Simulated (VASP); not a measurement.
Consider the following.

```
CELL_PARAMETERS angstrom
      2.83792     0.00000     0.00000
      0.00000     2.83792     0.00000
      0.00000     0.00000     3.72073
ATOMIC_POSITIONS crystal
  Cu 0.00000 0.00000 0.00000
  Au 0.50000 0.50000 0.50000
```

The numbers are results of PBE GGA, VASP's PBE PAW potentials (set 64) (plane waves; VASP), not measurements. Numerical set-up: 480 eV cut-off, 12×12×10 Γ-centred mesh, first-order Methfessel-Paxton smearing of 0.10 eV, potentials Cu Au.

Each relaxation starts from this cell; other phases were not tried. The cell is not at its zero-pressure equilibrium: its shape is unrelaxed, with a stress of 0.94 GPa (compressive) along a and b and -1.18 GPa (tensile) along c. The changes below therefore mix the relief of this strain with the effect of pressure.

Task: The cell is relaxed at 1 GPa. What happens?

Result: The volume per atom goes from 14.98 to 14.89 Å³ (-0.6 %), and the cell becomes a = 2.892 Å, b = 2.892 Å, c = 3.560 Å, α = 90.00°, β = 90.00°, γ = 90.00°, space group P4/mmm. The longer a and shorter c come mainly from relaxing the strained starting shape, not from the pressure.

Task: The cell is relaxed at 20 GPa. What happens?

Result: The volume per atom goes from 14.98 to 13.48 Å³ (-10.0 %), and the cell becomes a = b = 2.799 Å, c = 3.442 Å, α = β = γ = 90.00°, space group P4/mmm.

Failed runs are left out, and for metals the shear rows, which the mesh's noise covers.

The compound is CuAu in the L1_0 structure.
